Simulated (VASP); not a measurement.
A convergence study with VASP on SrS (rock salt): one setting is varied, all else stays as given below, so the limit is that of these other settings.

```
SrS
1.0
    0.00000     3.01000     3.01000
    3.01000     0.00000     3.01000
    3.01000     3.01000     0.00000
Sr S
1 1
Cartesian
  0.00000   0.00000   0.00000
  3.01000   3.01000   3.01000
```

The numbers are results of PBE GGA, VASP's PBE PAW potentials (set 64) (plane waves; VASP 6.6.1), not measurements. The tightest run used: 550 eV cut-off, 17×17×17 Γ-centred mesh, Gaussian smearing of 0.050 eV, potentials Sr_sv S.

Task: The settings run are 1×1×1 mesh; 2×2×2 mesh; 3×3×3 mesh; 4×4×4 mesh; 5×5×5 mesh; 6×6×6 mesh; 7×7×7 mesh; 8×8×8 mesh; 9×9×9 mesh; 10×10×10 mesh; 11×11×11 mesh; 12×12×12 mesh; 13×13×13 mesh; 14×14×14 mesh; 15×15×15 mesh; 16×16×16 mesh; 17×17×17 mesh. From which on does the energy per atom stay within 0.002 eV/atom of the tightest run?

Result: From 5×5×5 mesh on: it is off by 0.0007 there and by no more than 0.002 in any finer run, while 4×4×4 mesh is off by 0.0035.
```tsv
setting	E (eV/atom)	pressure (GPa)	irreducible k-points	difference judged (eV/atom)
1×1×1 mesh	-1.3271	25.74	1	3.7021
2×2×2 mesh	-4.8156	3.09	3	0.2137
3×3×3 mesh	-5.0078	1.37	4	0.0215
4×4×4 mesh	-5.0257	1.16	8	0.0035
5×5×5 mesh	-5.0286	1.11	10	0.0007
6×6×6 mesh	-5.0291	1.10	16	0.0002
7×7×7 mesh	-5.0292	1.10	20	0.0000
8×8×8 mesh	-5.0293	1.10	29	0.0000
9×9×9 mesh	-5.0293	1.10	35	0.0000
10×10×10 mesh	-5.0293	1.10	47	0.0000
11×11×11 mesh	-5.0293	1.10	56	0.0000
12×12×12 mesh	-5.0293	1.10	72	0.0000
13×13×13 mesh	-5.0293	1.10	84	0.0000
14×14×14 mesh	-5.0293	1.10	104	0.0000
15×15×15 mesh	-5.0293	1.10	120	0.0000
16×16×16 mesh	-5.0293	1.10	145	0.0000
17×17×17 mesh	-5.0293	1.10	165	0.0000
```

Left out are rungs that failed or repeat a setting and relaxations that didn't move; long series are thinned to 24 rows.

The compound is SrS in the rock salt structure. The cell was not relaxed at this level.
